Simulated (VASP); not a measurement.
VASP runs on BaTiO3 (space group Pm-3m) share one base input (PBE GGA, plane waves, VASP's PBE PAW potentials (set 64)) and change the settings named in each case.

**KPOINTS**
```
Automatic mesh
0
Gamma
6 6 6
0 0 0
```

POSCAR:
```
BaTiO3
1
    4.0918410000     0.0000000000     0.0000000000
    0.0000000000     4.0918410000     0.0000000000
    0.0000000000     0.0000000000     4.0918410000
Ba Ti O
1 1 3
Direct
  0.5000000000   0.5000000000   0.5000000000
  0.0000000000   0.0000000000   0.0000000000
  0.5000000000   0.0000000000   0.0000000000
  0.0000000000   0.5000000000   0.0000000000
  0.0000000000   0.0000000000   0.5000000000
```

**INCAR**
```
ISMEAR = 0   # Gaussian
SIGMA = 0.01
LREAL = .False.
PREC = Accurate
LWAVE = .False.
NELM = 100
GGA = PE
ENCUT = 400
EDIFF = 1E-6
LCHARG = .False.
ALGO = Normal   # blocked Davidson
ISIF = 2
LASPH = .True.   # aspherical one-centre terms
LMAXMIX = 4   # l cut-off of mixed one-centre charges
SYSTEM = BaTiO3
```

POTCAR, in this order: Ba_sv Ti_sv O (PBE.64 set). Program: vasp_std.

```json
[
 {"change": "base run", "E(σ→0) (eV/atom)": "-7.9947", "pressure (GPa)": "-10.90", "−TS (eV)": "0.0000"},
 {"change": "EDIFF = 1E-09, ENCUT = 560, KPOINTS 9×9×9 Γ-centred mesh", "E(σ→0) (eV/atom)": "-7.9863", "pressure (GPa)": "(withheld)", "−TS (eV)": "0.0000"},
 {"change": "ENCUT = 200, GGA removed, KPOINTS 8×8×8 Γ-centred mesh, POTCAR Ba_sv Ti_sv O (LDA.64 set)", "E(σ→0) (eV/atom)": "-9.0683", "pressure (GPa)": "-157.86", "−TS (eV)": "0.0000"},
 {"change": "KPOINTS 4×4×4 Γ-centred mesh", "E(σ→0) (eV/atom)": "-7.9914", "pressure (GPa)": "-10.89", "−TS (eV)": "0.0000"},
 {"change": "EDIFF = 1E-04, ENCUT = 240", "E(σ→0) (eV/atom)": "-8.1963", "pressure (GPa)": "-90.77", "−TS (eV)": "0.0000"},
 {"change": "EDIFF = 1E-03, ENCUT = 320, GGA removed, ISMEAR = -1, SIGMA = 0.136, KPOINTS 2×2×2 Γ-centred mesh, POTCAR Ba_sv Ti_sv O (LDA.64 set)", "E(σ→0) (eV/atom)": "-8.6650", "pressure (GPa)": "-36.97", "−TS (eV)": "-0.0227"},
 {"change": "AEXX = 0.2, AGGAC = 0.81, AGGAX = 0.72, ALDAC = 0.19, GGA = B3, HFRCUT = -1, ISYM = 3, LHFCALC = .TRUE., PRECFOCK = Fast, KPOINTS 4×4×4 Γ-centred mesh", "E(σ→0) (eV/atom)": "-9.4793", "pressure (GPa)": "-11.55", "−TS (eV)": "0.0000"},
 {"change": "AEXX = 0.25, HFSCREEN = 0.2, ISYM = 3, LHFCALC = .TRUE., PRECFOCK = Fast, KPOINTS 2×2×2 Γ-centred mesh", "E(σ→0) (eV/atom)": "-9.5633", "pressure (GPa)": "-14.64", "−TS (eV)": "0.0000"}
]
```

Problem. Some entries are withheld; supply them.

Solution. 
- EDIFF = 1E-09, ENCUT = 560, KPOINTS 9×9×9 Γ-centred mesh, pressure (GPa): -6.40

Energies of different potentials or functionals have different zeros.  Unless said otherwise, spin-orbit coupling is left out, though it shifts the bands of the heavy elements here. At 400 eV the pressure carries a Pulay error of a few GPa, and at 200 to 320 eV this error makes up most of the pressure.

Left out are runs that ran out of time, are held back, or changed the cell or the kind of run, fixed moments of cells without a moment, rows past the twelfth, gaps on odd meshes, pressures of charged cells and columns that move by less than the noise.

The structure comes from a computed database's BaTiO3 entry; this cubic phase is the high-temperature one, held here by symmetry, and at low temperature it gives way to ferroelectric distortions. The cell was not relaxed at this level, its lattice was scaled by up to 2.5 %.
